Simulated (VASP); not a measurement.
# GeH₂Br₂: screened Coulomb integrals of an active space by constrained RPA

GeH₂Br₂, molecule in box, 5 atoms in the cell. PBE, constrained RPA for the effective Coulomb interaction; PAW potentials Br_GW, Ge_d_GW, H_GW (PBE set).

Room added around the molecule (Å): 8; Target states: HOMO-1 to LUMO+1; Empty bands asked for: 378; Cutoff of the response function (eV): 80.

## Input

INCAR.step1:
```
  ENCUT = 420
  PREC = Accurate
  ISMEAR = -1
  SIGMA = 0.02
  LASPH = True
  EDIFF = 1E-7
  GGA = PE
  ALGO = Normal
  NELM = 150
  LWAVE = True
  LCHARG = False
```

INCAR.step2, as INCAR.step1 but for:
```
- NELM = 150
+ NELM = 40
+ NELMIN = 12
+ NBANDS = 393
+ LOPTICS = True
```

INCAR.step3:
```
SYSTEM = GeH2Br2
  ALGO = CRPA
  ENCUT = 420
  ENCUTGW = 80
  GGA = PE
  ISMEAR = -1
  LASPH = .True.
  LCHARG = .False.
  LOCALIZED_BASIS = BLOCH
  LWAVE = .False.
  NBANDS = 396
  NCRPA_BANDS = 14 15 16 17
  NTARGET_STATES = 14 15 16 17
  PREC = Accurate
  PRECFOCK = Fast
  SIGMA = 0.02
```

KPOINTS:
```
k-points
0
Gamma
  1 1 1
```

POSCAR:
```
GeH2Br2
1.0
   11.0300000000      0.0000000000      0.0000000000
    0.0000000000     10.4500000000      0.0000000000
    0.0000000000      0.0000000000     10.9200000000
Br Ge H
2 1 2
Direct
    0.3730190400      0.5305358900      0.6335576900
    0.6372892200      0.4240095700      0.4447664800
    0.4393472300      0.4913301400      0.4379166700
    0.4348050800      0.6170813400      0.3664423100
    0.3627107800      0.3829186600      0.3844826000
```

Commands (each step's output is kept before the next begins):
```
cat potpaw_PBE.64/Br_GW/POTCAR potpaw_PBE.64/Ge_d_GW/POTCAR potpaw_PBE.64/H_GW/POTCAR > POTCAR
cp INCAR.step1 INCAR
mpirun -np 4 vasp_std > vasp.out
cp INCAR.step2 INCAR
mpirun -np 4 vasp_std > vasp.out
cp INCAR.step3 INCAR
mpirun -np 4 vasp_std > vasp.out
```

## Result

- Screened Coulomb integral, mean over all pairs of target states (eV): 5.57
- Bare Coulomb integral, mean over all pairs (eV): 6.68
- Screened exchange between different states, mean (eV): 0.20
- Bare exchange between different states, mean (eV): 0.29

Target levels:

| Band | Energy (eV) | Occupation |
|---|---|---|
| 14 | -6.74 | 1.00 |
| 15 | -6.72 | 1.00 |
| 16 | -1.95 | 0.00 |
| 17 | -0.90 | 0.00 |

Screened density-density integrals (eV):

| Band | 14 | 15 | 16 | 17 |
|---|---|---|---|---|
| 14 | 6.60 | 5.80 | 5.48 | 5.18 |
| 15 | 5.80 | 6.13 | 5.45 | 5.23 |
| 16 | 5.48 | 5.45 | 5.77 | 5.31 |
| 17 | 5.18 | 5.23 | 5.31 | 5.67 |

Screened exchange integrals (eV):

| Band | 14 | 15 | 16 | 17 |
|---|---|---|---|---|
| 14 | 6.60 | 0.24 | 0.25 | 0.12 |
| 15 | 0.24 | 6.13 | 0.17 | 0.09 |
| 16 | 0.25 | 0.17 | 5.77 | 0.31 |
| 17 | 0.12 | 0.09 | 0.31 | 5.67 |

Bare density-density integrals (eV):

| Band | 14 | 15 | 16 | 17 |
|---|---|---|---|---|
| 14 | 8.52 | 7.23 | 6.51 | 5.90 |
| 15 | 7.23 | 7.50 | 6.46 | 6.02 |
| 16 | 6.51 | 6.46 | 7.05 | 6.35 |
| 17 | 5.90 | 6.02 | 6.35 | 6.89 |

VASP 6.6.1 took 113 s on 4 cores (Intel Xeon Platinum 8488C (Sapphire Rapids)), a shared host.
